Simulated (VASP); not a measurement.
These are PBE GGA with D3 dispersion (Becke-Johnson damping), VASP's PBE PAW potentials (set 64) (plane waves; VASP 6.6.1) values and carry that method's errors.

VASP input:

### POSCAR
```
MoS2 on Au
1
    8.3605740000     0.0000000000     0.0000000000
   -4.1802870000     7.2404690000     0.0000000000
    0.0000000000     0.0000000000    28.1401670000
Au Mo S
36 7 14
Direct
  0.0000049657   0.9999154614   0.2570594759
  0.2220999787   0.1108509915   0.3480113166
  0.1111110000   0.2222220000   0.4364797109
  0.0025337349   0.0003402367   0.5263058698
  0.9999104957   0.3333280343   0.2570594759
  0.2224820085   0.4445819872   0.3480113166
  0.1112794534   0.5554042326   0.4369877984
  0.9978065018   0.3307992651   0.5263058698
  0.9999420155   0.6667101725   0.2566341768
  0.2220423008   0.7778067758   0.3477390902
  0.1107294756   0.8878337052   0.4370057241
  0.0004917218   0.6652571033   0.5282645339
  0.3334412773   0.0000664620   0.2569155196
  0.5557644750   0.1112906992   0.3477390902
  0.4441237792   0.2220535466   0.4369877984
  0.3340647625   0.0004886658   0.5263016316
  0.3334175386   0.3334225043   0.2570594759
  0.5558649952   0.4443202732   0.3479428202
  0.4454992948   0.5562297704   0.4370057241
  0.3329927633   0.3355264982   0.5263058698
  0.3332665380   0.6667088152   0.2569155196
  0.5555272242   0.7775695250   0.3477390902
  0.4444440000   0.8888890000   0.4363865920
  0.3328443342   0.6669100967   0.5263016316
  0.6666251848   0.9998917227   0.2569155196
  0.8887510128   0.1112330213   0.3480113166
  0.7771042296   0.2226035244   0.4370057241
  0.6664239033   0.9992682375   0.5263016316
  0.6667681570   0.3333909845   0.2566341768
  0.8890127268   0.4448767221   0.3479428202
  0.7777780000   0.5555560000   0.4382497604
  0.6647653815   0.3328412782   0.5282645339
  0.6666238275   0.6665658430   0.2566341768
  0.8884562779   0.7774690048   0.3479428202
  0.7779297674   0.8892092208   0.4369877984
  0.6680768967   0.6685686185   0.5282645339
  0.3479748852   0.2689646070   0.6775732777
  0.4922539349   0.6980594214   0.6771786888
  0.6352745786   0.1275285135   0.6771786888
  0.7777780000   0.5555560000   0.6767235867
  0.9209897218   0.9853581148   0.6775732777
  0.0643683930   0.4123432782   0.6775732777
  0.2058044865   0.8410790651   0.6771786888
  0.3008564214   0.4591372107   0.7320219690
  0.3019853680   0.4606323838   0.6210980264
  0.4444440000   0.8888890000   0.7326557886
  0.4444440000   0.8888890000   0.6212881272
  0.5873306999   0.3171793814   0.7324391048
  0.5905224958   0.3174805248   0.6212704543
  0.7298496815   0.7460033001   0.7324391048
  0.7269590291   0.7428115042   0.6212704543
  0.8741957893   0.1750522107   0.7320219690
  0.8727006162   0.1746859843   0.6210980264
  0.0161536186   0.6034843185   0.7324391048
  0.0158524752   0.6063749709   0.6212704543
  0.1582807893   0.0324765786   0.7320219690
  0.1586470157   0.0313476320   0.6210980264
```

**INCAR**
```
SYSTEM=MoS2 on Au
PREC=Normal; ENCUT=350; LREAL=Auto
LASPH=.TRUE.; SYMPREC=1E-4
EDIFF=1E-6; NELM=100; NELMIN=4
ALGO=Normal; LMAXMIX=6
ISMEAR=1; SIGMA=0.1
GGA=PE; IVDW=12
LWAVE=.FALSE.; LCHARG=.FALSE.; LORBIT=11
LVHAR=.TRUE.
DIPOL=0.5 0.5 0.5
LDIPOL=.TRUE.; IDIPOL=3
```

KPOINTS:
```
Automatic mesh
0
Gamma
4 4 1
0 0 0
```

POTCAR, in this order: Au Mo S (PBE.64 set). Program: vasp_std. Read from the step before: WAVECAR.

What VASP printed:

### OUTCAR
```
 ion  position               nearest neighbor table
   1  0.000  1.000  0.257-   9 2.79  13 2.79  25 2.79  33 2.79  17 2.79   5 2.79  34 3.02   2 3.02
                            26 3.02
   2  0.222  0.111  0.348-  10 2.78  14 2.79  34 2.79   6 2.79  26 2.79  18 2.79   3 2.96  15 2.98
                            11 2.98   1 3.02  17 3.02  13 3.03
   3  0.111  0.222  0.436-  35 2.78  15 2.78   7 2.78  11 2.79  27 2.79  19 2.79   6 2.96   2 2.96
                            26 2.96   4 3.00  20 3.00   8 3.00
   4  0.003  0.000  0.526-  16 2.77  20 2.78   8 2.78  36 2.79  12 2.79  28 2.81  57 2.92  11 2.98
                            35 2.99   3 3.00
   5  1.000  0.333  0.257-  29 2.79  25 2.79  21 2.79   9 2.79   1 2.79  17 2.79  30 3.02  26 3.02
                             6 3.02
   6  0.222  0.445  0.348-  22 2.78  10 2.79  18 2.79   2 2.79  26 2.79  30 2.79   3 2.96   7 2.98
                            19 2.98  17 3.02   5 3.02  21 3.03
   7  0.111  0.555  0.437-  11 2.78   3 2.78  23 2.79  27 2.79  31 2.79  19 2.79   6 2.98  30 2.98
                            24 2.98  10 2.98   8 2.99  12 3.02
   8  0.998  0.331  0.526-  28 2.77   4 2.78  20 2.78  12 2.79  32 2.79  24 2.81  53 2.92  27 2.98
                             7 2.99   3 3.00
   9  1.000  0.667  0.257-   1 2.79  33 2.79  29 2.79  21 2.79   5 2.79  13 2.79  10 3.03  30 3.03
                            34 3.03
  10  0.222  0.778  0.348-  30 2.78   2 2.78  34 2.79   6 2.79  14 2.79  22 2.79  23 2.97  11 2.98
                             7 2.98  13 3.02  21 3.02   9 3.03
  11  0.111  0.888  0.437-  31 2.78   7 2.78  23 2.79  35 2.79  15 2.79   3 2.79   4 2.98  34 2.98
                            10 2.98   2 2.98  16 2.99  12 3.03
  12  0.000  0.665  0.528-  55 2.68  24 2.77   8 2.79  36 2.79  32 2.79   4 2.79  16 2.80  31 3.00
                             7 3.02  11 3.03
  13  0.333  0.000  0.257-  21 2.79  25 2.79  29 2.79   1 2.79  17 2.79   9 2.79  10 3.02  14 3.02
                             2 3.03
  14  0.556  0.111  0.348-  18 2.78  26 2.78  30 2.79   2 2.79  22 2.79  10 2.79  23 2.97  27 2.98
                            15 2.98  25 3.02  13 3.02  29 3.03
  15  0.444  0.222  0.437-  27 2.78   3 2.78  23 2.79  19 2.79  31 2.79  11 2.79   2 2.98  18 2.98
                            16 2.98  14 2.98  20 2.99  32 3.02
  16  0.334  0.000  0.526-   4 2.77  32 2.77  24 2.78  28 2.78  12 2.80  20 2.81  15 2.98  11 2.99
                            23 3.00  57 3.12  47 3.12
  17  0.333  0.333  0.257-  33 2.79  21 2.79  13 2.79  29 2.79   1 2.79   5 2.79  18 3.02   6 3.02
                             2 3.02
  18  0.556  0.444  0.348-  30 2.78  34 2.78  14 2.78  22 2.79   6 2.79   2 2.79  15 2.98  19 2.98
                            31 3.01  17 3.02  29 3.03  33 3.03
  19  0.445  0.556  0.437-  31 2.78  35 2.78  23 2.79  15 2.79   7 2.79   3 2.79  20 2.98  18 2.98
                            22 2.98   6 2.98  24 2.99  36 3.03
  20  0.333  0.336  0.526-  24 2.77   4 2.78   8 2.78  32 2.79  36 2.79  16 2.81  45 2.92  19 2.98
                            15 2.99   3 3.00
  21  0.333  0.667  0.257-  13 2.79  25 2.79   9 2.79  17 2.79   5 2.79  33 2.79  22 3.02  10 3.02
                             6 3.03
  22  0.556  0.778  0.348-  34 2.78   6 2.78  18 2.79  26 2.79  14 2.79  10 2.79  23 2.97  19 2.98
                            35 2.98  21 3.02  25 3.02  33 3.03
  23  0.444  0.889  0.436-  19 2.79  11 2.79  27 2.79   7 2.79  15 2.79  35 2.79  14 2.97  10 2.97
                            22 2.97  24 3.00  16 3.00  28 3.00
  24  0.333  0.667  0.526-  20 2.77  12 2.77  16 2.78  28 2.78  36 2.80   8 2.81   7 2.98  19 2.99
                            23 3.00  45 3.12  47 3.12
  25  0.667  1.000  0.257-  21 2.79  13 2.79  33 2.79   5 2.79   1 2.79  29 2.79  14 3.02  22 3.02
                            26 3.03
  26  0.889  0.111  0.348-  14 2.78  22 2.79  30 2.79   6 2.79   2 2.79  34 2.79   3 2.96  35 2.98
                            27 2.98   5 3.02   1 3.02  25 3.03
  27  0.777  0.223  0.437-  31 2.78  15 2.78  23 2.79   7 2.79  35 2.79   3 2.79   8 2.98  30 2.98
                            14 2.98  26 2.98  28 2.99  32 3.03
  28  0.666  0.999  0.526-   8 2.77  36 2.77  24 2.78  16 2.78  32 2.80   4 2.81  35 2.98  27 2.99
                            23 3.00  53 3.12  47 3.12
  29  0.667  0.333  0.257-   5 2.79   9 2.79  33 2.79  13 2.79  17 2.79  25 2.79  14 3.03  18 3.03
                            30 3.03
  30  0.889  0.445  0.348-  18 2.78  34 2.78  10 2.78  14 2.79  26 2.79   6 2.79   7 2.98  27 2.98
                            31 3.01   5 3.02   9 3.03  29 3.03
  31  0.778  0.556  0.438-  11 2.78  27 2.78  19 2.78  35 2.79   7 2.79  15 2.79  36 3.00  12 3.00
                            32 3.00  34 3.01  18 3.01  30 3.01
  32  0.665  0.333  0.528-  49 2.68  16 2.77  20 2.79  12 2.79  36 2.79   8 2.79  28 2.80  31 3.00
                            15 3.02  27 3.03
  33  0.667  0.667  0.257-  17 2.79   9 2.79  29 2.79  25 2.79   1 2.79  21 2.79  22 3.03  34 3.03
                            18 3.03
  34  0.888  0.777  0.348-  18 2.78  30 2.78  22 2.78  10 2.79   2 2.79  26 2.79  35 2.98  11 2.98
                            31 3.01   1 3.02  33 3.03   9 3.03
  35  0.778  0.889  0.437-  19 2.78   3 2.78  23 2.79  11 2.79  31 2.79  27 2.79  26 2.98  34 2.98
                            28 2.98  22 2.98   4 2.99  36 3.02
  36  0.668  0.669  0.528-  51 2.68  28 2.77   4 2.79  12 2.79  32 2.79  20 2.79  24 2.80  31 3.00
                            35 3.02  19 3.03
  37  0.348  0.269  0.678-  56 2.37  44 2.38  48 2.40  57 2.42  45 2.42  49 2.44  41 3.15  42 3.15
                            43 3.16  38 3.16  39 3.16  40 3.17
...
```

OSZICAR:
```
       N       E                     dE             d eps       ncg     rms          rms(c)
DAV:   1    -0.261655884733E+03   -0.26166E+03   -0.70873E-03  3575   0.805E-01    0.359E-01
DAV:   2    -0.261765105621E+03   -0.10922E+00   -0.18065E-01  3854   0.372E+00    0.136E+00
DAV:   3    -0.261646558311E+03    0.11855E+00   -0.70196E-02  3863   0.289E+00    0.960E-02
DAV:   4    -0.261647058458E+03   -0.50015E-03   -0.51671E-03  2776   0.108E-01    0.434E-02
DAV:   5    -0.261647037381E+03    0.21076E-04   -0.16963E-04  3168   0.431E-02    0.199E-02
DAV:   6    -0.261647035828E+03    0.15532E-05   -0.43462E-05  2776   0.176E-02    0.101E-02
DAV:   7    -0.261647035231E+03    0.59689E-06   -0.29281E-06  2008   0.608E-03
   1 F= -.29077108E+03 E0= -.29076485E+03  d E =-.186771E-01
```

### OUTCAR
```
------------------------ aborting loop because EDIFF is reached ----------------------------------------
 Edisp (eV)  -29.12405
  FORCE on cell =-STRESS in cart. coord.  units (eV):
  Direction    XX          YY          ZZ          XY          YZ          ZX
  --------------------------------------------------------------------------------------
  Total       9.86879     9.86879     7.16946     0.00000    -0.00000     0.00000
  in kB       9.28208     9.28207     6.74323     0.00000    -0.00000     0.00000
  external pressure =        8.44 kB  Pullay stress =        0.00 kB
  volume of cell :     1703.45
      direct lattice vectors                 reciprocal lattice vectors
     8.360574000  0.000000000  0.000000000     0.119609012  0.069056300  0.000000000
    -4.180287000  7.240469000  0.000000000     0.000000000  0.138112600  0.000000000
     0.000000000  0.000000000 28.140167000     0.000000000  0.000000000  0.035536392
 POSITION                                       TOTAL-FORCE (eV/Angst)
 -----------------------------------------------------------------------------------
     -4.17989      7.23986      7.23370        -0.000864      0.000553     -0.053419
      1.39349      0.80261      9.79310         0.002299     -0.000610      0.001371
      0.00000      1.60899     12.28261         0.000000      0.000000     -0.068633
      0.01976      0.00246     14.81034        -0.012935     -0.001410     -0.049048
      6.96642      2.41345      7.23370         0.000911      0.000472     -0.053419
      0.00160      3.21898      9.79310        -0.000621      0.002296      0.001371
     -1.39139      4.02139     12.29691        -0.003480     -0.000795     -0.040222
      6.95940      2.39514     14.81034         0.005247      0.011907     -0.049048
      5.57305      4.82729      7.22173        -0.003881     -0.002738     -0.073041
     -1.39505      5.63169      9.78544        -0.004421     -0.005477     -0.005743
     -2.78564      6.42833     12.29741         0.001492     -0.004495     -0.044820
     -2.77685      4.81677     14.86545        -0.007378      0.020873     -0.048419
      2.78748      0.00048      7.22965         0.001791     -0.002128     -0.058288
      4.18128      0.80580      9.78544        -0.002533      0.006567     -0.005743
      2.78488      1.60777     12.29691         0.001051      0.003412     -0.040222
      2.79093      0.00354     14.81022         0.000184      0.002678     -0.044722
      1.39376      2.41414      7.23370        -0.000047     -0.001025     -0.053419
      2.78996      3.21709      9.79117         0.006018      0.007296      0.022713
      1.39943      4.02736     12.29741         0.003147      0.003540     -0.044820
      1.38141      2.42937     14.81034         0.007688     -0.010498     -0.049048
     -0.00073      4.82728      7.22965         0.000947      0.002615     -0.058288
      1.39406      5.62997      9.78544         0.006954     -0.001090     -0.005743
     -0.00000      6.43597     12.27999         0.000000      0.000000     -0.074777
     -0.00511      4.82874     14.81022        -0.002411     -0.001180     -0.044722
      1.39353      7.23969      7.22965        -0.002738     -0.000487     -0.058288
      6.96548      0.80538      9.79310        -0.001678     -0.001686      0.001371
      5.56649      1.61175     12.29741        -0.004639      0.000955     -0.044820
      1.39446      7.23517     14.81022         0.002228     -0.001498     -0.044722
      4.18089      2.41391      7.22173        -0.000430      0.004730     -0.073041
      5.57294      3.22112      9.79117        -0.009327      0.001564      0.022713
      4.18029      4.02249     12.33242         0.000000      0.000000      0.030501
      4.16645      2.40993     14.86545         0.021766     -0.004047     -0.048419
      2.78692      4.82625      7.22173         0.004311     -0.001992     -0.073041
      4.17796      5.62924      9.79117         0.003309     -0.008859      0.022713
      2.78679      6.43829     12.29691         0.002429     -0.002616     -0.040222
      2.79070      4.84075     14.86545        -0.014387     -0.016826     -0.048419
      1.78492      1.94743     19.06703         0.335461      0.108985     -0.768118
      1.19744      5.05428     19.05592        -0.179934     -0.016887     -0.199515
      4.77815      0.92337     19.05592         0.104592     -0.147384     -0.199515
      4.18029      4.02249     19.04311         0.000000      0.000000      0.191117
      3.58092      7.13445     19.06703        -0.073346     -0.345010     -0.768118
     -1.18556      2.98556     19.06703        -0.262115      0.236025     -0.768118
     -1.79531      6.08981     19.05592         0.075342      0.164271     -0.199515
      0.59601      3.32437     20.59922         0.076053      0.109753      0.509332
      0.59920      3.33519     17.47780        -0.002596     -0.074762      0.292188
     -0.00000      6.43597     20.61706         0.000000      0.000000      0.108835
     -0.00000      6.43597     17.48315         0.000000      0.000000      0.225169
      3.58452      2.29653     20.61096        -0.016977      0.074591      0.183616
      3.60995      2.29871     17.48265        -0.208539     -0.046630      0.238730
      2.98345      5.40141     20.61096         0.073086     -0.022593      0.183616
      2.97263      5.37830     17.48265         0.063887      0.203916      0.238730
      6.57701      1.26746     20.59922        -0.133076      0.010987      0.509332
      6.56604      1.26481     17.47780         0.066043      0.035133      0.292188
     -2.38768      4.36951     20.61096        -0.056109     -0.051998      0.183616
     -2.40229      4.39044     17.48265         0.144653     -0.157285      0.238730
      1.18756      0.23515     20.59922         0.057023     -0.120741      0.509332
      1.19534      0.22697     17.47780        -0.063448      0.039629      0.292188
 -----------------------------------------------------------------------------------
    total drift:                                0.000023     -0.025825     -0.015577
  FREE ENERGIE OF THE ION-ELECTRON SYSTEM (eV)
  ---------------------------------------------------
  free  energy   TOTEN  =      -290.7710804880 eV

  energy  without entropy=     -290.7524033665  energy(sigma->0) =     -290.76485478

 total charge

# of ion       s       p       d       tot
------------------------------------------
    1        0.581   0.301   8.750   9.632
    2        0.552   0.356   8.767   9.674
    3        0.555   0.361   8.766   9.682
    4        0.579   0.323   8.762   9.664
    5        0.581   0.301   8.750   9.632
    6        0.552   0.356   8.767   9.674
    7        0.552   0.361   8.767   9.680
    8        0.579   0.323   8.762   9.664
    9        0.582   0.300   8.750   9.632
   10        0.552   0.355   8.768   9.675
   11        0.552   0.361   8.767   9.680
   12        0.573   0.344   8.750   9.667
   13        0.581   0.302   8.749   9.632
   14        0.552   0.355   8.768   9.675
   15        0.552   0.361   8.767   9.680
   16        0.583   0.319   8.763   9.665
   17        0.581   0.301   8.750   9.632
   18        0.553   0.353   8.767   9.672
   19        0.552   0.361   8.767   9.680
   20        0.579   0.323   8.762   9.664
   21        0.581   0.302   8.749   9.632
   22        0.552   0.355   8.768   9.675
   23        0.556   0.361   8.768   9.684
   24        0.583   0.319   8.763   9.665
   25        0.581   0.302   8.749   9.632
   26        0.552   0.356   8.767   9.674
...
```
(Selected blocks of OUTCAR.)

OUTCAR:
```
 val. band max:        2.6278647828   @ k =   0.2500   0.0000   0.0000

 cond. band min:       2.6381439199   @ k =   0.2500   0.2500   0.0000


 Fermi energy:         2.6381220447

 k-point     1 :       0.0000    0.0000    0.0000
  band No.  band energies     occupation
      1     -12.7291      2.00000
      2     -11.5185      2.00000
      3     -11.2336      2.00000
      4     -11.2335      2.00000
      5     -11.2017      2.00000
      6     -11.1479      2.00000
      7     -11.1478      2.00000
      8     -11.1220      2.00000
      9     -10.7206      2.00000
     10     -10.7188      2.00000
     11     -10.7186      2.00000
     12     -10.7033      2.00000
     13     -10.7032      2.00000
     14     -10.6642      2.00000
     15      -7.0710      2.00000
     16      -6.1254      2.00000
     17      -5.4290      2.00000
     18      -5.0446      2.00000
     19      -4.7388      2.00000
     20      -4.7337      2.00000
     21      -4.7336      2.00000
     22      -4.7316      2.00000
     23      -4.7316      2.00000
     24      -4.7283      2.00000
     25      -4.4088      2.00000
     26      -4.3983      2.00000
     27      -4.3983      2.00000
     28      -4.3944      2.00000
     29      -4.3944      2.00000
     30      -4.3888      2.00000
     31      -4.3570      2.00000
     32      -4.1773      2.00000
     33      -4.1741      2.00000
     34      -4.1740      2.00000
     35      -4.1518      2.00000
     36      -4.1518      2.00000
     37      -4.1452      2.00000
     38      -3.8697      2.00000
     39      -3.8682      2.00000
     40      -3.8681      2.00000
     41      -3.8567      2.00000
     42      -3.8465      2.00000
     43      -3.8464      2.00000
     44      -3.7197      2.00000
     45      -3.7165      2.00000
     46      -3.7165      2.00000
     47      -3.7152      2.00000
     48      -3.7152      2.00000
     49      -3.7140      2.00000
     50      -3.6083      2.00000
     51      -3.6083      2.00000
...
```

This is a single-point run, converged in its electrons, on a geometry that is not fully relaxed: forces on the MoS2 layer still reach 0.85 eV/Å.  Unless said otherwise, spin-orbit coupling is left out, though it shifts the bands of the heavy elements here.

The cell is a stack of two materials on one in-plane lattice, one layer of MoS2 on four layers of gold. The gold is compressed in plane to fit the MoS2 (Au–Au 2.79 Å within a layer, about 3.0 Å between layers), so its values are those of strained gold.
